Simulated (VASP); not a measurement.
# YLuSeO2 (P3m1) in VASP: a series of runs

Runs on YLuSeO2. Level: PBEsol. Tasks: single point.

All numbers are computed with VASP 6.6.1; they aren't measurements. Logs are shortened: lines on timing, memory, paths and dates and some standing lists are left out, and cuts for length are marked.

## (1) The cell of the first run

It takes space group P3m1 (No. 156, trigonal). The conventional cell has a = 3.759 Å, b = 3.759 Å, c = 6.691 Å, α = 90.00°, β = 90.00°, γ = 120.00°. Lu (site symmetry 3m) has 4 O at 2.22 to 2.23 Å and 3 Se at 2.90 Å within 2.9 Å. Within 3.0 Å of Y (site symmetry 3m) lie 4 O at 2.25 to 2.27 Å and 3 Se at 2.93 Å. Within 3.8 Å of Se (site symmetry 3m) lie 3 Lu at 2.90 Å and 3 Y at 2.93 Å and 6 O at 3.27 to 3.35 Å and 6 Se at 3.76 Å. O (site symmetry 3m) has 1 Lu at 2.22 Å and 3 Y at 2.25 Å and 3 O at 2.75 Å within 2.9 Å. O (site symmetry 3m) has 3 Lu at 2.23 Å and 1 Y at 2.27 Å and 3 O at 2.75 Å within 3.0 Å.

## (2) Single point, PBEsol

Contents of INCAR:

```
SYSTEM = YLuSeO2
  ALGO = Normal
  EDIFF = 1E-7
  ENCUT = 520
  GGA = PS
  ISIF = 2
  ISMEAR = 0
  LASPH = .True.
  LCHARG = .False.
  LREAL = .False.
  LWAVE = .False.
  NBANDS = 35
  NELM = 100
  PREC = Accurate
  SIGMA = 0.01
```

Contents of KPOINTS:

```
k-points
0
Gamma
  8 8 4
  0 0 0
```

Contents of POSCAR:

```
YLuSeO2
1.0
    3.7586202521      0.0000000000      0.0000000000
   -1.8793101260      3.2550606215      0.0000000000
    0.0000000000      0.0000000000      6.6906121068
Lu Y Se O
1 1 1 2
Direct
    0.3333333333      0.6666666667      0.2917458019
    0.6666666667      0.3333333333      0.7100662852
    0.0000000000      0.0000000000      0.0044091837
    0.3333333333      0.6666666667      0.6230350393
    0.6666666667      0.3333333333      0.3707436899
```

Potentials or basis: VASP PAW PBE potentials, release 64 (Lu, Y_sv, Se, O).

On the command line:

```console
> cat potpaw_PBE.64/Lu/POTCAR potpaw_PBE.64/Y_sv/POTCAR potpaw_PBE.64/Se/POTCAR potpaw_PBE.64/O/POTCAR > POTCAR
> mpirun -np 1 vasp_std > vasp.out
```

OUTCAR:

```text
SYSTEM = YLuSeO2
   EDIFF = 1E-7
   ENCUT = 520
   GGA = PS
   ISIF = 2
   ISMEAR = 0
   LASPH = .True.
   LREAL = .False.
   NELM = 100
   PREC = Accurate

 ion  position               nearest neighbor table
   1  0.333  0.667  0.292-   4 2.22   5 2.23   5 2.23   5 2.23   3 2.90   3 2.90   3 2.90   2 3.54
                             2 3.54   2 3.54
   2  0.667  0.333  0.710-   4 2.25   4 2.25   4 2.25   5 2.27   3 2.93   3 2.93   3 2.93   1 3.54
                             1 3.54   1 3.54
   3  0.000  0.000  0.004-   1 2.90   1 2.90   1 2.90   2 2.93   2 2.93   2 2.93
   4  0.333  0.667  0.623-   1 2.22   2 2.25   2 2.25   2 2.25
   5  0.667  0.333  0.371-   1 2.23   1 2.23   1 2.23   2 2.27

  LATTYP: Found a hexagonal cell.
 ALAT       =     3.7586202521
 C/A-ratio  =     1.7800713182

  Lattice vectors:

 A1 = (   3.7586202521,   0.0000000000,   0.0000000000)
 A2 = (  -1.8793101260,   3.2550606215,   0.0000000000)
 A3 = (   0.0000000000,   0.0000000000,   6.6906121068)

Analysis of symmetry for initial positions (statically):
=====================================================================
 Subroutine PRICEL returns:
 Original cell was already a primitive cell.

 Routine SETGRP: Setting up the symmetry group for a
 hexagonal supercell.

 Subroutine GETGRP returns: Found  6 space group operations
 (whereof  6 operations were pure point group operations)
 out of a pool of 24 trial point group operations.

The static configuration has the point symmetry C_3v.

Analysis of symmetry for dynamics (positions and initial velocities):
=====================================================================
 Subroutine PRICEL returns:
 Original cell was already a primitive cell.

 Routine SETGRP: Setting up the symmetry group for a
 hexagonal supercell.

 Subroutine GETGRP returns: Found  6 space group operations
 (whereof  6 operations were pure point group operations)
 out of a pool of 24 trial point group operations.

The dynamic configuration has the point symmetry C_3v.

 Subroutine INISYM returns: Found  6 space group operations
 (whereof  6 operations are pure point group operations),
 and found     1 'primitive' translations

----------------------------------------------------------------------------------------

                                     Primitive cell

  volume of cell :      81.8565

  direct lattice vectors                    reciprocal lattice vectors
     3.758620252  0.000000000  0.000000000     0.266055077  0.153606970  0.000000000
    -1.879310126  3.255060622  0.000000000     0.000000000  0.307213940  0.000000000
     0.000000000  0.000000000  6.690612107     0.000000000  0.000000000  0.149463156

  length of vectors
     3.758620252  3.758620252  6.690612107     0.307213940  0.307213940  0.149463156

  position of ions in fractional coordinates (direct lattice)
     0.333333333  0.666666667  0.291745802
     0.666666667  0.333333333  0.710066285
     0.000000000  0.000000000  0.004409184
     0.333333333  0.666666667  0.623035039
     0.666666667  0.333333333  0.370743690

  ion indices of the primitive-cell ions
   primitive index   ion index
                 1           1
                 2           2
                 3           3
                 4           4
                 5           5

----------------------------------------------------------------------------------------

 KPOINTS: k-points

Automatic generation of k-mesh.
 Grid dimensions read from file:
 generate k-points for:    8    8    4

 Generating k-lattice:

  Cartesian coordinates                     Fractional coordinates (reciprocal lattice)
     0.033256885  0.019200871  0.000000000     0.125000000  0.000000000  0.000000000
     0.000000000  0.038401743  0.000000000     0.000000000  0.125000000  0.000000000
     0.000000000  0.000000000  0.037365789     0.000000000  0.000000000  0.250000000

  Length of vectors
     0.038401743  0.038401743  0.037365789

  Shift w.r.t. Gamma in fractional coordinates (k-lattice)
     0.000000000  0.000000000  0.000000000

 Subroutine IBZKPT returns following result:
 ===========================================

 Found     35 irreducible k-points:

 Following reciprocal coordinates:
            Coordinates               Weight
  0.000000  0.000000  0.000000      1.000000
  0.125000 -0.000000  0.000000      6.000000
  0.250000 -0.000000  0.000000      6.000000
  0.375000  0.000000  0.000000      6.000000
  0.500000 -0.000000  0.000000      3.000000
  0.125000  0.125000  0.000000      6.000000
[... 16 lines left out ...]
 -0.125000  0.500000  0.250000     12.000000
  0.250000  0.250000  0.250000     12.000000
 [... further k-points ...]
   k-points           NKPTS =     35   k-points in BZ     NKDIM =     35   number of bands    NBANDS=     35
   number of dos      NEDOS =    301   number of ions     NIONS =      5
   total plane-waves  NPLWV =  39200
   dimension x,y,z NGX =    28 NGY =   28 NGZ =   50
   dimension x,y,z NGXF=    56 NGYF=   56 NGZF=  100
   ions per type =               1   1   1   2
   NGX,Y,Z   is equivalent  to a cutoff of  12.38, 12.38, 12.42 a.u.
   NGXF,Y,Z  is equivalent  to a cutoff of  24.77, 24.77, 24.85 a.u.
 SYSTEM =  YLuSeO2
   PREC   = accura    normal or accurate (medium, high low for compatibility)
   ISTART =      0    job   : 0-new  1-cont  2-samecut
   ICHARG =      2    charge: 1-file 2-atom 10-const
   ISPIN  =      1    spin polarized calculation?
   LNONCOLLINEAR =      F non collinear calculations
   LSORBIT =      F    spin-orbit coupling
   LASPH  =      T    aspherical Exc in radial PAW
   ENCUT  =  520.0 eV  38.22 Ry    6.18 a.u.   6.99  6.99 12.44*2*pi/ulx,y,z
   NELM   =    100;   NELMIN=  2; NELMDL= -5     # of ELM steps
   EDIFF  = 0.1E-06   stopping-criterion for ELM
   LREAL  =      F    real-space projection
   EDIFFG = 0.1E-05   stopping-criterion for IOM
   NSW    =      0    number of steps for IOM
   IBRION =     -1    ionic relax: 0-MD 1-quasi-New 2-CG
   NFREE  =      0    steps in history (QN), initial steepest desc. (CG)
   ISIF   =      2    stress and relaxation
   ISYM   =      2    0-nonsym 1-usesym 2-fastsym
   POTIM  = 0.5000    time-step for ionic-motion
   TEBEG  =    0.0;   TEEND  =   0.0 temperature during run
   PSTRESS=    0.0 pullay stress
   NELECT =      54.0000    total number of electrons
   NUPDOWN=      -1.0000    fix difference up-down
   EMIN   =  10.00;   EMAX   =-10.00  energy-range for DOS
   EFERMI =   0.00;   METHOD = LEGACY
   ISMEAR =     0;   SIGMA  =   0.01  broadening in eV -4-tet -1-fermi 0-gaus
   EFERMI_NEDOS =   21; number of points for ismear=-14 and -15
   IALGO  =     38    algorithm
   IMIX   =      4    mixing-type and parameters
     AMIX     =   0.40;   BMIX     =  1.00
     AMIX_MAG =   1.60;   BMIX_MAG =  1.00
  volume/ion in A,a.u.               =      16.37       110.48
  Fermi-wavevector in a.u.,A,eV,Ry     =   1.425132  2.693108 27.633432  2.031000
  Thomas-Fermi vector in A             =   2.545548
   LORBIT       =      0    0 simple, 1 ext, 2 COOP (PROOUT), +10 PAW based schemes
   GGA     = PS    functional components
   LHFCALC =     F    Hartree Fock is set to
   AEXX    =    0.0000 exact exchange contribution
   IVDW    =     0    specifies the selected vdW correction
   LEPSILON=     F    determine dielectric tensor
   LRPA    =     F    only Hartree local field effects (RPA)
 non-spin polarized calculation
 Gauss-broadening in eV      SIGMA  =   0.01
  energy-cutoff  :      520.00
  volume of cell :       81.86
 maximum number of plane-waves:      2225
   NGX = 13   NGY = 13   NGZ = 25

 number of electron      53.9999999 magnetization

 Free energy of the ion-electron system (eV)
  ---------------------------------------------------
  ext. energy  EPLUGINS =         0.00000000
  ---------------------------------------------------
  free energy    TOTEN  =       -41.72731456 eV

  energy without entropy =      -41.72731456  energy(sigma->0) =      -41.72731456

 E-fermi :   3.6597     XC(G=0): -11.1106

 val. band max:        3.5654652468   @ k =   0.0000   0.0000   0.5000
 cond. band min:       5.6824463736   @ k =   0.0000   0.0000   0.0000
 fundamental gap:      2.1169811268
 Fermi energy:         3.6597339068

 k-point     1 :       0.0000    0.0000    0.0000
  band No.  band energies     occupation
      1     -51.4407      2.00000
      2     -37.8740      2.00000
      3     -22.3135      2.00000
      4     -22.1223      2.00000
      5     -22.1223      2.00000
      6     -18.2324      2.00000
[... 27 lines left out ...]
     34       8.9275      0.00000
     35      10.0125      0.00000

 k-point     2 :       0.1250   -0.0000    0.0000
  band No.  band energies     occupation
      1     -51.4395      2.00000
      2     -37.8686      2.00000
      3     -22.3089      2.00000
      4     -22.1761      2.00000
      5     -22.1311      2.00000
      6     -18.2303      2.00000
[... 27 lines left out ...]
     34       8.9749      0.00000
     35      10.0324      0.00000

 k-point     3 :       0.2500   -0.0000    0.0000
  band No.  band energies     occupation
      1     -51.4367      2.00000
      2     -37.8556      2.00000
      3     -22.3345      2.00000
      4     -22.2644      2.00000
      5     -22.1523      2.00000
      6     -18.3498      2.00000
[... 27 lines left out ...]
     34       9.5426      0.00000
     35       9.9388      0.00000

 k-point     4 :       0.3750    0.0000    0.0000
  band No.  band energies     occupation
      1     -51.4339      2.00000
      2     -37.8425      2.00000
      3     -22.4455      2.00000
      4     -22.2610      2.00000
      5     -22.1734      2.00000
      6     -18.5844      2.00000
[... 27 lines left out ...]
     34       9.7468      0.00000
     35      10.1966      0.00000

 k-point     5 :       0.5000   -0.0000    0.0000
  band No.  band energies     occupation
      1     -51.4327      2.00000
      2     -37.8370      2.00000
      3     -22.4943      2.00000
      4     -22.2553      2.00000
      5     -22.1821      2.00000
      6     -18.6800      2.00000
[... 638 lines left out ...]
 k-point    22 :       0.3750    0.1250    0.2500
  band No.  band energies     occupation
      1     -51.4327      2.00000
      2     -37.8370      2.00000
      3     -22.4723      2.00000
      4     -22.2559      2.00000
      5     -22.2066      2.00000
      6     -18.6408      2.00000
[... 27 lines left out ...]
     34       9.9222      0.00000
     35      10.3350      0.00000

 k-point    23 :      -0.1250    0.5000    0.2500
  band No.  band energies     occupation
      1     -51.4327      2.00000
      2     -37.8370      2.00000
      3     -22.4723      2.00000
      4     -22.2560      2.00000
      5     -22.2066      2.00000
      6     -18.6405      2.00000
[... 27 lines left out ...]
     34       9.9409      0.00000
     35      10.3726      0.00000

 k-point    24 :       0.2500    0.2500    0.2500
  band No.  band energies     occupation
      1     -51.4327      2.00000
      2     -37.8370      2.00000
      3     -22.4448      2.00000
      4     -22.2562      2.00000
      5     -22.2359      2.00000
      6     -18.5974      2.00000
[... 27 lines left out ...]
     34      10.0343      0.00000
     35      10.5462      0.00000

 [... further k-points ...]

------------------------ aborting loop because EDIFF is reached ----------------------------------------

  FORCE on cell =-STRESS in cart. coord.  units (eV):
  Direction    XX          YY          ZZ          XY          YZ          ZX
  --------------------------------------------------------------------------------------
  -------------------------------------------------------------------------------------
  Total        0.1774418      0.1774418      0.2043926      0.0000000      0.0000000     -0.0000000
  in kB        3.4730658      3.4730658      4.0005755      0.0000000      0.0000000     -0.0000000
  external PRESSURE =       3.6489024 kB  Pullay stress =       0.0000000 kB

 VOLUME and BASIS-vectors are now :
 -----------------------------------------------------------------------------
  energy-cutoff  :      520.00
  volume of cell :       81.86
      direct lattice vectors                 reciprocal lattice vectors
     3.758620252  0.000000000  0.000000000     0.266055077  0.153606970  0.000000000
    -1.879310126  3.255060622  0.000000000     0.000000000  0.307213940  0.000000000
     0.000000000  0.000000000  6.690612107     0.000000000  0.000000000  0.149463156

 POSITION                                       TOTAL-FORCE (eV/Angst)
 -----------------------------------------------------------------------------------
     -0.00000      2.17004      1.95196         0.000000     -0.000000     -0.071221
      1.87931      1.08502      4.75078         0.000000      0.000000      0.008065
      0.00000      0.00000      0.02950         0.000000     -0.000000     -0.018725
     -0.00000      2.17004      4.16849        -0.000000     -0.000000      0.051527
      1.87931      1.08502      2.48050        -0.000000      0.000000      0.030354
 -----------------------------------------------------------------------------------
    total drift:                               -0.000001      0.000001     -0.000015

  FREE ENERGIE OF THE ION-ELECTRON SYSTEM (eV)
  ---------------------------------------------------
  free  energy   TOTEN  =       -41.7273145588 eV

  energy  without entropy=      -41.7273145588  energy(sigma->0) =      -41.72731456
```

It took 3.7 min on 1 thread of AMD EPYC 7R43 (Zen 3), shared host; peak memory 0.24 GiB.

Results:

```yaml
Free_energy: -41.7273 eV
Pressure: 0.4 GPa
Largest_force: 0.071 eV/Å
Band_gap_on_the_k_mesh: 2.12 eV (least direct gap 2.21 eV)
```

Forces on the atoms (eV/Å):
```
Lu   0.000  0.000 -0.071
Y    0.000  0.000  0.008
Se   0.000  0.000 -0.019
O    0.000  0.000  0.052
O    0.000  0.000  0.030
```

Levels at points of the mesh, in eV from the valence-band top:
```tsv
k point	band 23	band 24	band 25	band 26	band 27	band 28	band 29	band 30	band 31	band 32
(0.00, 0.00, 0.00)	-3.40	-3.33	-0.96	-0.10	-0.10	2.12	3.69	3.69	4.27	5.35
(0.50, 0.00, 0.00)	-3.04	-2.63	-2.43	-1.70	-1.24	2.60	4.35	4.83	4.88	4.97
(0.00, 0.00, 0.50)	-3.36	-2.58	-2.28	0.00	0.00	3.09	3.88	4.14	4.14	4.58
(0.50, 0.00, 0.50)	-3.14	-2.42	-2.28	-1.73	-1.26	3.27	3.62	4.39	4.73	5.28
```

Caveat: the PAW data sets were made with another functional, which shifts forces and pressure a little; spin-orbit coupling is left out, which moves the levels of the heavy elements. A k mesh can miss the band edges.

## (3) Single point, PBEsol

Contents of INCAR:

```
SYSTEM = YLuSeO2
ALGO = Normal
EDIFF = 1E-6
ENCUT = 520
GGA = PS
ISIF = 2
ISMEAR = 0
LASPH = .TRUE.
LCHARG = .TRUE.
LELF = .TRUE.
LREAL = .FALSE.
LVHAR = .TRUE.
LWAVE = .FALSE.
NBANDS = 35
NELM = 60
PREC = Accurate
SIGMA = 0.01
```

Contents of KPOINTS:

```
k-points
0
G
  8 8 8
  0 0 0
```

Contents of POSCAR:

```
YLuSeO2
1.0
    7.6740808290      0.0000000000      0.0000000000
    0.9204507040      3.6441729790      0.0000000000
    1.8409014080      1.4733532500      2.9270357710
Lu Y Se O
1 1 1 2
Direct
    0.7082541981      0.3333333333      0.6250791352
    0.2899337148      0.6666666667      0.3767329519
    0.9955908163      0.0000000000      0.0044091837
    0.3769649607      0.3333333333      0.9563683726
    0.6292563101      0.6666666667      0.0374103566
```

Potentials or basis: VASP PAW PBE potentials, release 64 (Lu, Y_sv, Se, O).

On the command line:

```console
> cat potpaw_PBE.64/Lu/POTCAR potpaw_PBE.64/Y_sv/POTCAR potpaw_PBE.64/Se/POTCAR potpaw_PBE.64/O/POTCAR > POTCAR
> mpirun -np 1 vasp_std > vasp.out
```

It took 6.2 min on 1 thread of AMD EPYC 7R43 (Zen 3), shared host; peak memory 0.33 GiB.

It converged, with:

```yaml
Free_energy: -41.7273 eV
Pressure: 0.3 GPa
Largest_force: 0.070 eV/Å
Band_gap_on_the_k_mesh: 2.12 eV (least direct gap 2.21 eV)
```

Forces on the atoms (eV/Å):
```
Lu   0.061 -0.015 -0.031
Y   -0.007  0.002  0.003
Se   0.016 -0.004 -0.008
O   -0.044  0.011  0.022
O   -0.026  0.007  0.013
```

Levels at points of the mesh, in eV from the valence-band top:
```
           k point  band 23  band 24  band 25  band 26  band 27  band 28  band 29  band 30  band 31  band 32
(0.00, 0.00, 0.00)    -3.40    -3.33    -0.96    -0.10    -0.10     2.12     3.69     3.69     4.27     5.35
(0.50, 0.00, 0.00)    -3.36    -2.58    -2.28     0.00     0.00     3.09     3.88     4.14     4.14     4.58
(0.00, 0.50, 0.00)    -3.04    -2.63    -2.43    -1.70    -1.24     2.60     4.35     4.83     4.88     4.97
(0.50, 0.50, 0.00)    -3.14    -2.42    -2.28    -1.73    -1.26     3.27     3.62     4.39     4.73     5.28
```

Caveat: the PAW data sets were made with another functional, which shifts forces and pressure a little; spin-orbit coupling is left out, which moves the levels of the heavy elements.
